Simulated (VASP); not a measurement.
Computed with PBE GGA, VASP's PBE PAW potentials (set 64) (plane waves; VASP).

VASP ran on this input.

INCAR:
```
SYSTEM = CuZn35O36
PREC = Normal
ENCUT = 400
EDIFF = 1E-5
NELM = 100
ALGO = Fast
LREAL = Auto
LASPH = .TRUE.
ISMEAR = 0
SIGMA = 0.05
GGA = PE
LMAXMIX = 4
LWAVE = .TRUE.
LCHARG = .FALSE.
NELMIN = 4
ISYM = 0
NELECT = 645.0
ISPIN = 2
NUPDOWN = 1
MAGMOM = 72*0.0139
LORBIT = 10
IBRION = 2
ISIF = 2
NSW = 60
EDIFFG = -0.03
```

KPOINTS:
```
Automatic mesh
0
Gamma
1 1 1
0 0 0
```

File POSCAR:
```
CuZn35O36
1.0
  4.9323206973  -8.5430314063   0.0000000000
  4.9323206973   8.5430314063   0.0000000000
  0.0000000000   0.0000000000  10.5847754337
Zn O Cu
35 36 1
direct
  0.2222220000   0.1111110000   0.2500000000
  0.1111110000   0.2222220000   0.0000000000
  0.2222220000   0.1111110000   0.7500000000
  0.1111110000   0.2222220000   0.5000000000
  0.2222220000   0.4444440000   0.2500000000
  0.1111110000   0.5555560000   0.0000000000
  0.2222220000   0.4444440000   0.7500000000
  0.1111110000   0.5555560000   0.5000000000
  0.2222220000   0.7777780000   0.2500000000
  0.1111110000   0.8888890000   0.0000000000
  0.2222220000   0.7777780000   0.7500000000
  0.1111110000   0.8888890000   0.5000000000
  0.5555560000   0.1111110000   0.2500000000
  0.4444440000   0.2222220000   0.0000000000
  0.5555560000   0.1111110000   0.7500000000
  0.4444440000   0.2222220000   0.5000000000
  0.5555560000   0.4444440000   0.2500000000
  0.4444440000   0.5555560000   0.0000000000
  0.5555560000   0.4444440000   0.7500000000
  0.5555560000   0.7777780000   0.2500000000
  0.4444440000   0.8888890000   0.0000000000
  0.5555560000   0.7777780000   0.7500000000
  0.4444440000   0.8888890000   0.5000000000
  0.8888890000   0.1111110000   0.2500000000
  0.7777780000   0.2222220000   0.0000000000
  0.8888890000   0.1111110000   0.7500000000
  0.7777780000   0.2222220000   0.5000000000
  0.8888890000   0.4444440000   0.2500000000
  0.7777780000   0.5555560000   0.0000000000
  0.8888890000   0.4444440000   0.7500000000
  0.7777780000   0.5555560000   0.5000000000
  0.8888890000   0.7777780000   0.2500000000
  0.7777780000   0.8888890000   0.0000000000
  0.8888890000   0.7777780000   0.7500000000
  0.7777780000   0.8888890000   0.5000000000
  0.2222220000   0.1111110000   0.4410000000
  0.1111110000   0.2222220000   0.1910000000
  0.2222220000   0.1111110000   0.9410000000
  0.1111110000   0.2222220000   0.6910000000
  0.2230370000   0.4445880000   0.4365480000
  0.1111110000   0.5555560000   0.1910000000
  0.2222220000   0.4444440000   0.9410000000
  0.1111110000   0.5555560000   0.6910000000
  0.2222220000   0.7777780000   0.4410000000
  0.1111110000   0.8888890000   0.1910000000
  0.2222220000   0.7777780000   0.9410000000
  0.1111110000   0.8888890000   0.6910000000
  0.5555560000   0.1111110000   0.4410000000
  0.4444440000   0.2222220000   0.1910000000
  0.5555560000   0.1111110000   0.9410000000
  0.4444440000   0.2222220000   0.6910000000
  0.5520270000   0.4441260000   0.4382520000
  0.4444440000   0.5555560000   0.1910000000
  0.5555560000   0.4444440000   0.9410000000
  0.4470010000   0.5578400000   0.6929260000
  0.5553270000   0.7725700000   0.4416310000
  0.4444440000   0.8888890000   0.1910000000
  0.5555560000   0.7777780000   0.9410000000
  0.4444440000   0.8888890000   0.6910000000
  0.8888890000   0.1111110000   0.4410000000
  0.7777780000   0.2222220000   0.1910000000
  0.8888890000   0.1111110000   0.9410000000
  0.7777780000   0.2222220000   0.6910000000
  0.8888890000   0.4444440000   0.4410000000
  0.7777780000   0.5555560000   0.1910000000
  0.8888890000   0.4444440000   0.9410000000
  0.7777780000   0.5555560000   0.6910000000
  0.8888890000   0.7777780000   0.4410000000
  0.7777780000   0.8888890000   0.1910000000
  0.8888890000   0.7777780000   0.9410000000
  0.7777780000   0.8888890000   0.6910000000
  0.4398020000   0.5552580000   0.4992950000
```

POTCAR, in this order: Zn O Cu (PBE.64 set). Program: vasp_gam.

Output

File OSZICAR:
```
...
RMM:  38    -0.322207829577E+03   -0.11097E-01   -0.30764E-03  2292   0.129E-01    0.168E+00
RMM:  39    -0.322208999157E+03   -0.11696E-02   -0.15527E-02  2796   0.235E-01    0.206E+00
RMM:  40    -0.322213365047E+03   -0.43659E-02   -0.31615E-03  2528   0.103E-01    0.240E+00
RMM:  41    -0.322214743717E+03   -0.13787E-02   -0.61329E-04  1972   0.586E-02    0.224E+00
RMM:  42    -0.322213031951E+03    0.17118E-02   -0.10496E-02  2767   0.214E-01    0.139E+00
RMM:  43    -0.322214024033E+03   -0.99208E-03   -0.27610E-02  2826   0.328E-01    0.261E+00
RMM:  44    -0.322214207083E+03   -0.18305E-03   -0.11281E-03  2097   0.743E-02    0.259E+00
RMM:  45    -0.322210513060E+03    0.36940E-02   -0.55474E-04  2055   0.543E-02    0.222E+00
RMM:  46    -0.322212955492E+03   -0.24424E-02   -0.57824E-03  2684   0.155E-01    0.156E+00
RMM:  47    -0.322213816597E+03   -0.86110E-03   -0.27630E-03  2532   0.104E-01    0.110E+00
RMM:  48    -0.322213897784E+03   -0.81186E-04   -0.13273E-03  2311   0.728E-02    0.740E-01
RMM:  49    -0.322212474804E+03    0.14230E-02   -0.71253E-04  2103   0.556E-02    0.706E-01
RMM:  50    -0.322213744524E+03   -0.12697E-02   -0.15346E-03  2332   0.778E-02    0.347E-01
RMM:  51    -0.322212626720E+03    0.11178E-02   -0.13001E-03  2274   0.752E-02    0.597E-01
RMM:  52    -0.322212990201E+03   -0.36348E-03   -0.79670E-03  2714   0.171E-01    0.456E-01
RMM:  53    -0.322214430936E+03   -0.14407E-02   -0.52074E-04  1921   0.498E-02    0.459E-01
RMM:  54    -0.322214492099E+03   -0.61163E-04   -0.22703E-04  1671   0.350E-02    0.334E-01
RMM:  55    -0.322214344555E+03    0.14754E-03   -0.25261E-04  1805   0.328E-02    0.202E-01
RMM:  56    -0.322214416534E+03   -0.71979E-04   -0.11272E-04  1386   0.239E-02    0.146E-01
RMM:  57    -0.322214407277E+03    0.92568E-05   -0.41511E-05  1112   0.156E-02
   1 F= -.32221441E+03 E0= -.32219471E+03  d E =-.322214E+03  mag=     1.0000
       N       E                     dE             d eps       ncg     rms          rms(c)
DAV:   1    -0.322206248241E+03    0.81683E-02   -0.19669E+01  1732   0.836E+00    0.103E+00
RMM:   2    -0.322271727772E+03   -0.65480E-01   -0.60917E-01  1834   0.179E+00    0.182E+00
RMM:   3    -0.322268613081E+03    0.31147E-02   -0.99067E-02  1909   0.741E-01    0.116E+00
RMM:   4    -0.322266198174E+03    0.24149E-02   -0.24156E-02  1856   0.270E-01    0.388E-01
RMM:   5    -0.322265582507E+03    0.61567E-03   -0.39395E-03  1712   0.985E-02    0.285E-01
RMM:   6    -0.322265489068E+03    0.93439E-04   -0.15929E-03  1750   0.834E-02    0.167E-01
RMM:   7    -0.322265512561E+03   -0.23493E-04   -0.49734E-04  1713   0.408E-02    0.882E-02
RMM:   8    -0.322265478252E+03    0.34310E-04   -0.10128E-04  1227   0.205E-02    0.429E-02
RMM:   9    -0.322265474783E+03    0.34689E-05   -0.34390E-05  1054   0.131E-02
   2 F= -.32226547E+03 E0= -.32224435E+03  d E =-.510675E-01  mag=     1.0000
       N       E                     dE             d eps       ncg     rms          rms(c)
DAV:   1    -0.322259688735E+03    0.57895E-02   -0.40546E+00  1696   0.379E+00    0.472E-01
RMM:   2    -0.322272881724E+03   -0.13193E-01   -0.12390E-01  1853   0.793E-01    0.754E-01
RMM:   3    -0.322272485634E+03    0.39609E-03   -0.18057E-02  1885   0.322E-01    0.565E-01
RMM:   4    -0.322271701529E+03    0.78411E-03   -0.43120E-03  1801   0.126E-01    0.170E-01
RMM:   5    -0.322271581212E+03    0.12032E-03   -0.96068E-04  1615   0.475E-02    0.100E-01
RMM:   6    -0.322271582366E+03   -0.11545E-05   -0.31892E-04  1634   0.360E-02    0.587E-02
RMM:   7    -0.322271593600E+03   -0.11234E-04   -0.80764E-05  1194   0.182E-02    0.375E-02
RMM:   8    -0.322271589549E+03    0.40514E-05   -0.16094E-05   958   0.108E-02
   3 F= -.32227159E+03 E0= -.32225005E+03  d E =-.571823E-01  mag=     1.0000
       N       E                     dE             d eps       ncg     rms          rms(c)
DAV:   1    -0.322271556424E+03    0.37176E-04   -0.16716E-02  1712   0.245E-01    0.338E-02
RMM:   2    -0.322271610235E+03   -0.53811E-04   -0.51671E-04  1776   0.503E-02    0.341E-02
RMM:   3    -0.322271620480E+03   -0.10245E-04   -0.73589E-05  1222   0.214E-02    0.538E-02
RMM:   4    -0.322271610860E+03    0.96198E-05   -0.18726E-05   984   0.138E-02
   4 F= -.32227161E+03 E0= -.32225006E+03  d E =-.572036E-01  mag=     1.0000
       N       E                     dE             d eps       ncg     rms          rms(c)
DAV:   1    -0.322270728789E+03    0.89169E-03   -0.19994E+00  1696   0.268E+00    0.326E-01
RMM:   2    -0.322278557318E+03   -0.78285E-02   -0.58488E-02  1820   0.556E-01    0.858E-01
RMM:   3    -0.322276280532E+03    0.22768E-02   -0.10020E-02  1854   0.247E-01    0.290E-01
RMM:   4    -0.322276301823E+03   -0.21291E-04   -0.21913E-03  1850   0.811E-02    0.132E-01
RMM:   5    -0.322276187366E+03    0.11446E-03   -0.21910E-04  1523   0.283E-02    0.569E-02
RMM:   6    -0.322276187501E+03   -0.13516E-06   -0.14450E-04  1487   0.225E-02    0.193E-02
RMM:   7    -0.322276191164E+03   -0.36631E-05   -0.21938E-05   970   0.126E-02
   5 F= -.32227619E+03 E0= -.32225440E+03  d E =-.458030E-02  mag=     1.0000
       N       E                     dE             d eps       ncg     rms          rms(c)
DAV:   1    -0.322273547817E+03    0.26397E-02   -0.12014E+00  1672   0.207E+00    0.256E-01
RMM:   2    -0.322278341749E+03   -0.47939E-02   -0.35314E-02  1817   0.427E-01    0.673E-01
RMM:   3    -0.322276913950E+03    0.14278E-02   -0.58262E-03  1841   0.192E-01    0.236E-01
RMM:   4    -0.322276926345E+03   -0.12395E-04   -0.14435E-03  1809   0.657E-02    0.996E-02
RMM:   5    -0.322276862182E+03    0.64163E-04   -0.14148E-04  1386   0.224E-02    0.468E-02
RMM:   6    -0.322276859479E+03    0.27027E-05   -0.91356E-05  1389   0.183E-02
   6 F= -.32227686E+03 E0= -.32225491E+03  d E =-.524862E-02  mag=     1.0000
       N       E                     dE             d eps       ncg     rms          rms(c)
DAV:   1    -0.322276852392E+03    0.97893E-05   -0.27978E-02  1784   0.317E-01    0.379E-02
RMM:   2    -0.322276958657E+03   -0.10626E-03   -0.79990E-04  1817   0.644E-02    0.966E-02
RMM:   3    -0.322276929687E+03    0.28970E-04   -0.12602E-04  1311   0.292E-02    0.386E-02
RMM:   4    -0.322276927246E+03    0.24405E-05   -0.27341E-05  1011   0.134E-02
   7 F= -.32227693E+03 E0= -.32225500E+03  d E =-.531639E-02  mag=     1.0000
       N       E                     dE             d eps       ncg     rms          rms(c)
DAV:   1    -0.322276883875E+03    0.45812E-04   -0.18989E-02  1712   0.261E-01    0.317E-02
RMM:   2    -0.322276956205E+03   -0.72330E-04   -0.53733E-04  1812   0.538E-02    0.828E-02
RMM:   3    -0.322276933826E+03    0.22379E-04   -0.83802E-05  1195   0.245E-02    0.303E-02
RMM:   4    -0.322276933918E+03   -0.92157E-07   -0.23139E-05  1005   0.117E-02
   8 F= -.32227693E+03 E0= -.32225503E+03  d E =-.532306E-02  mag=     1.0000
       N       E                     dE             d eps       ncg     rms          rms(c)
DAV:   1    -0.322276921212E+03    0.12614E-04   -0.43478E-03  1672   0.126E-01    0.174E-02
RMM:   2    -0.322276941397E+03   -0.20184E-04   -0.13699E-04  1522   0.270E-02    0.459E-02
RMM:   3    -0.322276934948E+03    0.64485E-05   -0.26413E-05   988   0.151E-02    0.175E-02
RMM:   4    -0.322276934634E+03    0.31425E-06   -0.53189E-06   874   0.774E-03
   9 F= -.32227693E+03 E0= -.32225502E+03  d E =-.532377E-02  mag=     1.0000
       N       E                     dE             d eps       ncg     rms          rms(c)
DAV:   1    -0.322276972756E+03   -0.37807E-04   -0.36856E-01  1664   0.113E+00    0.109E-01
RMM:   2    -0.322277694676E+03   -0.72192E-03   -0.73429E-03  1843   0.199E-01    0.114E-01
RMM:   3    -0.322277842944E+03   -0.14827E-03   -0.11114E-03  1806   0.787E-02    0.201E-01
RMM:   4    -0.322277702741E+03    0.14020E-03   -0.26698E-04  1315   0.374E-02    0.427E-02
RMM:   5    -0.322277699463E+03    0.32784E-05   -0.78528E-05  1135   0.154E-02
  10 F= -.32227770E+03 E0= -.32225573E+03  d E =-.764829E-03  mag=     1.0000
```

### OUTCAR
```
------------------------ aborting loop because EDIFF is reached ----------------------------------------
  FORCE on cell =-STRESS in cart. coord.  units (eV):
  Direction    XX          YY          ZZ          XY          YZ          ZX
  --------------------------------------------------------------------------------------
  Total      -40.7499038    -40.1824920    -40.9344410      0.0944523     -0.0051515      0.0754650
  in kB      -73.1917644    -72.1726241    -73.5232156      0.1696477     -0.0092527      0.1355442
  external PRESSURE =     -72.9625347 kB  Pullay stress =       0.0000000 kB
  volume of cell :      892.02
      direct lattice vectors                 reciprocal lattice vectors
     4.932320697 -8.543031406  0.000000000     0.101372159 -0.058527234  0.000000000
     4.932320697  8.543031406  0.000000000     0.101372159  0.058527234  0.000000000
     0.000000000  0.000000000 10.584775434     0.000000000  0.000000000  0.094475316
  FREE ENERGIE OF THE ION-ELECTRON SYSTEM (eV)
  ---------------------------------------------------
  free  energy   TOTEN  =      -322.2776994631 eV

  energy  without entropy=     -322.2337514700  energy(sigma->0) =     -322.25572547

 total charge

# of ion       s       p       d       tot
------------------------------------------
    1        0.437   0.451   9.883  10.770
    2        0.437   0.450   9.882  10.769
    3        0.436   0.449   9.882  10.767
    4        0.438   0.448   9.874  10.760
    5        0.438   0.454   9.879  10.771
    6        0.437   0.450   9.882  10.768
    7        0.438   0.451   9.877  10.766
    8        0.438   0.448   9.874  10.759
    9        0.436   0.451   9.883  10.770
   10        0.436   0.450   9.882  10.768
   11        0.436   0.449   9.882  10.767
   12        0.436   0.448   9.881  10.764
   13        0.437   0.451   9.882  10.770
   14        0.436   0.450   9.881  10.768
   15        0.436   0.449   9.881  10.766
   16        0.438   0.449   9.874  10.760
   17        0.438   0.453   9.879  10.769
   18        0.437   0.452   9.882  10.771
   19        0.438   0.451   9.878  10.767
   20        0.437   0.452   9.878  10.768
   21        0.436   0.450   9.881  10.767
   22        0.438   0.451   9.878  10.767
   23        0.438   0.449   9.874  10.760
   24        0.437   0.451   9.883  10.770
   25        0.436   0.449   9.882  10.767
   26        0.436   0.449   9.881  10.766
   27        0.436   0.449   9.881  10.766
   28        0.437   0.451   9.883  10.770
   29        0.436   0.450   9.881  10.767
   30        0.436   0.449   9.881  10.766
   31        0.438   0.448   9.874  10.760
   32        0.436   0.451   9.883  10.770
   33        0.436   0.450   9.881  10.767
   34        0.436   0.449   9.882  10.766
   35        0.438   0.448   9.874  10.759
   36        1.571   3.450   0.000   5.021
   37        1.571   3.450   0.000   5.021
   38        1.571   3.450   0.000   5.021
   39        1.571   3.449   0.000   5.020
   40        1.578   3.416   0.000   4.994
   41        1.571   3.450   0.000   5.021
   42        1.572   3.449   0.000   5.020
   43        1.571   3.449   0.000   5.020
   44        1.571   3.450   0.000   5.021
   45        1.571   3.451   0.000   5.022
   46        1.571   3.450   0.000   5.021
   47        1.571   3.450   0.000   5.021
   48        1.573   3.441   0.000   5.014
   49        1.571   3.450   0.000   5.021
   50        1.571   3.449   0.000   5.021
   51        1.571   3.449   0.000   5.020
   52        1.578   3.415   0.000   4.993
   53        1.571   3.452   0.000   5.023
   54        1.572   3.449   0.000   5.020
   55        1.576   3.429   0.000   5.004
   56        1.578   3.415   0.000   4.993
   57        1.571   3.450   0.000   5.021
   58        1.572   3.449   0.000   5.021
   59        1.571   3.449   0.000   5.021
   60        1.573   3.441   0.000   5.014
   61        1.571   3.452   0.000   5.023
   62        1.571   3.450   0.000   5.021
   63        1.571   3.451   0.000   5.022
   64        1.573   3.440   0.000   5.014
   65        1.571   3.449   0.000   5.021
   66        1.571   3.449   0.000   5.021
   67        1.571   3.449   0.000   5.020
   68        1.571   3.450   0.000   5.021
   69        1.571   3.450   0.000   5.021
   70        1.571   3.450   0.000   5.021
   71        1.571   3.449   0.000   5.020
   72        0.350   0.381   9.039   9.770
--------------------------------------------------
tot         72.237 140.166 354.832 567.234

 magnetization (x)

# of ion       s       p       d       tot
------------------------------------------
    1        0.000  -0.000  -0.004  -0.004
    2        0.001   0.000  -0.006  -0.006
    3        0.000   0.000  -0.004  -0.003
    4       -0.002   0.000   0.013   0.012
    5       -0.001  -0.001   0.003   0.001
    6        0.001   0.000  -0.006  -0.006
    7       -0.000   0.002   0.004   0.005
    8       -0.002   0.000   0.013   0.012
    9        0.000  -0.000  -0.004  -0.004
...
```
(Selected blocks of OUTCAR.)

File CONTCAR:
```
CuZn35O36
   1.00000000000000
     4.9323206972999998   -8.5430314063000008    0.0000000000000000
     4.9323206972999998    8.5430314063000008    0.0000000000000000
     0.0000000000000000    0.0000000000000000   10.5847754337000008
  Zn              O               Cu
    35    36     1
Direct
     0.2220933728386116    0.1107755250801497    0.2503856865341809
     0.1110522510208225    0.2219623964311283    0.0004797344476247
     0.2222025484775965    0.1110707063337007    0.7508463390269279
     0.1110599056115493    0.2213920610332399    0.5009522470218928
     0.2224191471285749    0.4445017285545175    0.2483483657923505
     0.1110499396660251    0.5557562779957512    0.0005081977618811
     0.2224044431097159    0.4445684570641334    0.7510684131996801
     0.1109567929014513    0.5562547625827248    0.5009535750502269
     0.2221309393812455    0.7779656672201187    0.2503990126557605
     0.1111017570707100    0.8888925518512411    0.0006319029094362
     0.2222279677614870    0.7777987165577355    0.7508535247257156
     0.1111279379267427    0.8886953849836893    0.5009635649774858
     0.5556316235821676    0.1111015408099532    0.2498868224043049
     0.4442728237436877    0.2220182555320163    0.0005906354711186
     0.5556597435925844    0.1112221905335092    0.7509191592891776
     0.4435735191396992    0.2214553414124066    0.5010778661039320
     0.5552211165813925    0.4446080094652523    0.2492392034307185
     0.4446023368198533    0.5556978232352507    0.0000273886476950
     0.5557585007736681    0.4445013558469220    0.7510390467443890
     0.5553228063925661    0.7771191590498477    0.2497666619817219
     0.4443004153218006    0.8889315926522416    0.0008588331804189
     0.5559197130784788    0.7783707429693115    0.7511891386530417
     0.4438717033210132    0.8885045240371862    0.5011535639648533
     0.8888057907330135    0.1111148265317238    0.2498845375906413
     0.7777648625195708    0.2222255489579226    0.0007359592339061
     0.8890857114794453    0.1114269395559698    0.7509345985342777
     0.7777756489698234    0.2222379525892551    0.5012434602606388
     0.8888224909882209    0.4443584057677024    0.2499331841896072
     0.7779568076682041    0.5557027364429441    0.0006697793142313
     0.8889355057585135    0.4443753787880377    0.7508737874446840
     0.7773066587777152    0.5559645879600683    0.5009224212198505
     0.8891907888739583    0.7779276204115297    0.2503873339481029
     0.7779877958920570    0.8889463896581028    0.0008032129614821
     0.8889528099654446    0.7777092379127577    0.7509009870118472
     0.7783642451805342    0.8884534467604767    0.5012183192940326
     0.2223589277477065    0.1114050135436192    0.4402893554355666
     0.1110976403916695    0.2222500270539514    0.1905069307216077
     0.2222888558060819    0.1111779776471560    0.9402173487412656
     0.1115616299953553    0.2229693238038986    0.6897673904049642
     0.2248052099993355    0.4456854115911938    0.4392793759187328
     0.1110812473507580    0.5554674884086132    0.1905329942822460
     0.2222595448818108    0.4444537651466312    0.9401535622007193
     0.1114511504869313    0.5552755068387952    0.6897735780295916
     0.2225809151745809    0.7774959265642748    0.4403236235230500
     0.1110994534649008    0.8888778756288543    0.1904080742223317
     0.2223348135519746    0.7777863181332522    0.9402636012711179
     0.1111212383749705    0.8889008714991722    0.6901867959830843
     0.5551193159924819    0.1107736290650335    0.4404835020355037
     0.4446308326278656    0.2225459439730284    0.1907476334309945
     0.5554694763566644    0.1110444881244709    0.9403440200892860
     0.4447435052164425    0.2227926794396648    0.6898380188274851
     0.5525746761940573    0.4461358364582564    0.4403933058053852
     0.4444850416258510    0.5556234455651655    0.1897582226846092
     0.5556079170496313    0.4444104273956203    0.9401519519319198
     0.4449838799802972    0.5561544576525175    0.6897918172443930
     0.5531948462037622    0.7731267014178131    0.4409845390341949
     0.4447454944484244    0.8886431846364926    0.1909657051042264
     0.5556837953959158    0.7779724047913799    0.9402834346390154
     0.4447334012568516    0.8888257768803614    0.6898999120818333
     0.8887875513887039    0.1106274047933011    0.4404471932849808
     0.7777955520928657    0.2222459680490763    0.1906029125862905
     0.8889455782656361    0.1110679534755134    0.9403165676519637
     0.7778112129056421    0.2222557124300445    0.6902719659566781
     0.8885906699231624    0.4448204100716430    0.4404749143102922
     0.7773057700966189    0.5552934969022734    0.1908233025393454
     0.8889413603707530    0.4445396355852329    0.9402634531331727
     0.7773383347511362    0.5552813634318483    0.6896899266101701
     0.8883228614368474    0.7772634167441899    0.4403220227850670
     0.7772924453268253    0.8886625188438549    0.1909337988348999
     0.8887909238137656    0.7777240554327665    0.9403046090320113
     0.7776066182100780    0.8889363114081124    0.6899779178032892
     0.4425198897956982    0.5544834290044138    0.5002322568509575
```

At this cut-off the stress carries a Pulay error, which pulls relaxed volumes low. The cell is charged, with a uniform compensating background: the total energy holds the uncorrected interaction of the charge with its periodic images, and the background shifts the pressure too, so the large negative pressure doesn't show that the lattice is stretched. The supercell is sampled at Γ alone, which is coarse: total energies, pressure and levels can be off, energies of defects by several tenths of an eV.

The cell is a supercell with a defect, built from ZnO (wurtzite): Cu_Zn, charge +2.
